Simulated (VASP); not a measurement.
# Li5Sc3 (I4/mmm) in VASP: notebook, part 2 of 2

VASP 6.6.1. The steps go on from the part before.

**3. Relaxation of volume and atoms at fixed shape, PBEsol**

This run uses another cell than the first one, of 22.82 Å³/atom.

INCAR

```
SYSTEM = Li5Sc3
ALGO = Normal
EDIFF = 1E-7
EDIFFG = -0.02
ENCUT = 750
GGA = PS
GGA_COMPAT = .False.
IBRION = 2
ISIF = 8
ISMEAR = -1
LASPH = .True.
LCHARG = .False.
LREAL = .False.
LWAVE = .False.
NELM = 120
NELMIN = 4
NSW = 80
PREC = Accurate
SIGMA = 0.1
```

KPOINTS

```
k-points
0
Gamma
  4 4 4
  0 0 0
```

POSCAR

```
Li5Sc3
1.0
    0.0000000000      4.5025000000      4.5025000000
    4.5025000000      0.0000000000      4.5025000000
    4.5025000000      4.5025000000      0.0000000000
Sc Li
3 5
Direct
    0.0000000000      0.0000000000      0.0000000000
    0.5000000000      0.0000000000      0.0000000000
    0.5000000000      0.5000000000      0.5000000000
    0.0000000000      0.0000000000      0.5000000000
    0.0000000000      0.5000000000      0.0000000000
    0.0000000000      0.5000000000      0.5000000000
    0.5000000000      0.0000000000      0.5000000000
    0.5000000000      0.5000000000      0.0000000000
```

Potentials or basis: VASP PAW PBE potentials, release 64 (Sc_sv, Li_sv).

On the command line:

```console
$ cat potpaw_PBE.64/Sc_sv/POTCAR potpaw_PBE.64/Li_sv/POTCAR > POTCAR
$ mpirun -np 1 vasp_std > vasp.out
```

OUTCAR:

```text
SYSTEM = Li5Sc3
   EDIFF = 1E-7
   EDIFFG = -0.02
   ENCUT = 750
   GGA = PS
   IBRION = 2
   ISIF = 8
   ISMEAR = -1
   LASPH = .True.
   LREAL = .False.
   NELM = 120
   NELMIN = 4
   NSW = 80
   PREC = Accurate

 ion  position               nearest neighbor table
   1  0.000  0.000  0.000-   2 3.18   2 3.18
   2  0.500  0.000  0.000-   1 3.18   3 3.18   3 3.18   1 3.18
   3  0.500  0.500  0.500-   2 3.18   2 3.18
   4  0.000  0.000  0.500-
   5  0.000  0.500  0.000-
   6  0.000  0.500  0.500-
   7  0.500  0.000  0.500-
   8  0.500  0.500  0.000-

  LATTYP: Found a face centered cubic cell.
 ALAT       =     9.0050000000
[... 187 lines left out ...]

  FORCE on cell =-STRESS in cart. coord.  units (eV):
  Direction    XX          YY          ZZ          XY          YZ          ZX
  --------------------------------------------------------------------------------------
  -------------------------------------------------------------------------------------
  Total       -1.8115598     -2.5996083     -2.5996083      0.0000000      0.0000000      0.0000000
  in kB      -15.8990838    -22.8153609    -22.8153609      0.0000000      0.0000000      0.0000000
  external PRESSURE =     -20.5099352 kB  Pullay stress =       0.0000000 kB
[... 71 lines left out ...]
--------------------------------------- Ionic step        3  -------------------------------------------

 number of electron      47.9999992 magnetization

 Free energy of the ion-electron system (eV)
  ---------------------------------------------------
  ext. energy  EPLUGINS =         0.00000000
  ---------------------------------------------------
  free energy    TOTEN  =       -27.81467495 eV

  energy without entropy =      -27.48776667  energy(sigma->0) =      -27.65122081

 E-fermi :   1.9844     XC(G=0):  -8.4624

 val. band max:        1.9575527955   @ k =   0.0000  -0.2500   0.2500
 cond. band min:       1.9885884667   @ k =  -0.2500   0.5000   0.2500
 fundamental gap:      0.0310356712
 Fermi energy:         1.9844353361

 k-point     1 :       0.0000    0.0000    0.0000
  band No.  band energies     occupation
      1     -47.8359      2.00000
      2     -47.8332      2.00000
      3     -47.4222      2.00000
      4     -43.5341      2.00000
      5     -43.0320      2.00000
      6     -43.0261      2.00000
[... 440 lines left out ...]
  FREE ENERGIE OF THE ION-ELECTRON SYSTEM (eV)
  ---------------------------------------------------
  free  energy   TOTEN  =       -27.8146749529 eV

  energy  without entropy=      -27.4877666691  energy(sigma->0) =      -27.65122081

 reached required accuracy - stopping structural energy minimisation
```

OSZICAR:

```text
N       E                     dE             d eps       ncg     rms          rms(c)
DAV:   1     0.871148345193E+03    0.87115E+03   -0.24088E+04   754   0.213E+03
DAV:   2     0.452263560192E+02   -0.82592E+03   -0.81627E+03  1122   0.793E+02
DAV:   3    -0.158966109295E+02   -0.61123E+02   -0.58597E+02  1247   0.240E+02
[... 55 lines left out ...]
DAV:   9    -0.278146750480E+02    0.16210E-05   -0.30121E-05  1196   0.493E-02    0.359E-03
DAV:  10    -0.278146756230E+02   -0.57502E-06   -0.47936E-06  1364   0.157E-02    0.309E-03
DAV:  11    -0.278146751045E+02    0.51858E-06   -0.18938E-06   908   0.909E-03    0.123E-03
DAV:  12    -0.278146749903E+02    0.11414E-06   -0.10206E-07   572   0.415E-03    0.496E-04
DAV:  13    -0.278146749529E+02    0.37429E-07   -0.50987E-08   552   0.231E-03
   3 F= -.27814675E+02 E0= -.27651221E+02  d E =-.100838E+00
```

CONTCAR:

```text
Li5Sc3
   1.00000000000000
     0.0000000000000000    4.3819288939812635    4.3819288939812635
     4.3819288939812635    0.0000000000000000    4.3819288939812635
     4.3819288939812635    4.3819288939812635    0.0000000000000000
  Sc              Li
     3     5
Direct
     0.0000000000000000    0.0000000000000000    0.0000000000000000
     0.5000000000000000    0.0000000000000000    0.0000000000000000
     0.5000000000000000    0.5000000000000000    0.5000000000000000
     0.0000000000000000    0.0000000000000000    0.5000000000000000
     0.0000000000000000    0.5000000000000000    0.0000000000000000
     0.0000000000000000    0.5000000000000000    0.5000000000000000
     0.5000000000000000    0.0000000000000000    0.5000000000000000
     0.5000000000000000    0.5000000000000000    0.0000000000000000

  0.00000000E+00  0.00000000E+00  0.00000000E+00
  0.00000000E+00  0.00000000E+00  0.00000000E+00
  0.00000000E+00  0.00000000E+00  0.00000000E+00
  0.00000000E+00  0.00000000E+00  0.00000000E+00
  0.00000000E+00  0.00000000E+00  0.00000000E+00
  0.00000000E+00  0.00000000E+00  0.00000000E+00
  0.00000000E+00  0.00000000E+00  0.00000000E+00
  0.00000000E+00  0.00000000E+00  0.00000000E+00
```

Wall time 5.8 min (1 thread of Intel Xeon 6975P-C (Granite Rapids), shared host); peak memory 0.55 GiB.

What came out:

* Free energy: -27.8147 eV
* Relaxed volume: 21.03 Å³/atom
* Relaxed cell: a = 6.197 Å, b = 6.197 Å, c = 6.197 Å, α = 60.00°, β = 60.00°, γ = 60.00°
* Space group after relaxing (to 0.1 Å): I4/mmm (No. 139)
* Energy gained by relaxing: 12.6 meV/atom
* Ionic steps: 3
* Pressure after relaxing: -0.1 GPa
* Band gap on the k mesh: zero (bands 24 and 25 overlap by 0.41 eV)

Stress tensor (GPa, compression positive):
```
 0.27  0.00  0.00
 0.00 -0.28  0.00
 0.00  0.00 -0.28
```

The path:
```tsv
step	energy change (eV)	largest force (eV/Å)	pressure (GPa)	volume (Å³)
1	0.0000	0.0000	-2.05	182.55
2	-0.0755	0.0000	-1.10	174.94
3	-0.1008	0.0000	-0.10	168.28
```

Final structure:
```xyz
8
Lattice="0.0000 4.3819 4.3819 4.3819 0.0000 4.3819 4.3819 4.3819 0.0000" Properties=species:S:1:pos:R:3 pbc="T T T"
Sc    0.0000    0.0000    0.0000
Sc    0.0000    2.1910    2.1910
Sc    4.3819    4.3819    4.3819
Li    2.1910    2.1910    0.0000
Li    2.1910    0.0000    2.1910
Li    4.3819    2.1910    2.1910
Li    2.1910    4.3819    2.1910
Li    2.1910    2.1910    4.3819
```

Caveat: the PAW data sets were made with another functional, which shifts forces and pressure a little.
